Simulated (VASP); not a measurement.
Write the native input for VASP 6.6.1 that does the following.

```
Task                   : relaxation of the atoms
Functional             : PBE
Dispersion             : D3(BJ)
Potentials or basis    : VASP PAW PBE potentials, release 64 (Lu, N)
Cutoff                 : 520 eV
k mesh                 : 14 × 14 × 1
Occupations            : gaussian, width 0.1 eV
Spin                   : no spin polarisation
Dipole correction      : yes
Further INCAR settings : ALGO = Fast; EDIFF = 1e-06; IBRION = 2; EDIFFG = -0.01; NSW = 60
```

The structure of LuN lies in POSCAR:

```
LuN
1.0
    3.3609698280      0.0000000000      0.0000000000
    0.0000000000      3.2009236457      0.0000000000
    0.0000000000      0.0000000000     28.0000000000
Lu N
1 1
Direct
    0.0000000000      0.0000000000      0.5000000000
    0.5000000000      0.5000000000      0.5000000000
```

The cell was built by a generator and needn't be a form met in nature.

The cell isn't the ideal one: strain along x +0.050, atoms relaxed.

The input as run:

INCAR

```
PREC = Accurate
ENCUT = 520
EDIFF = 1E-6
ISMEAR = 0
SIGMA = 0.1
LREAL = False
LASPH = True
NELM = 80
ALGO = Fast
ISIF = 2
LWAVE = False
LCHARG = False
LDIPOL = True
IDIPOL = 3
DIPOL = 0.5 0.5 0.500
GGA = PE
IVDW = 12
IBRION = 2
NSW = 60
EDIFFG = -0.01
```

KPOINTS

```
regular mesh
0
Gamma
  14 14 1
```

Potentials or basis: VASP PAW PBE potentials, release 64 (Lu, N).

The run is started by

```console
$ cat potpaw_PBE.64/Lu/POTCAR potpaw_PBE.64/N/POTCAR > POTCAR
$ mpirun -np 1 vasp_std > vasp.out
```

Results of the run:

```json
{
 "Band gap on the k mesh": "none (metal or under the smearing width)",
 "Dispersion energy per atom": "-0.102 eV"
}
```

Caveat: the relaxation stopped at its first step, so nothing moved.

It took 9.9 min on 1 thread of Intel(R) Xeon(R) 6975P-C (Granite Rapids), with other jobs on the host, peak memory 0.67 GiB.
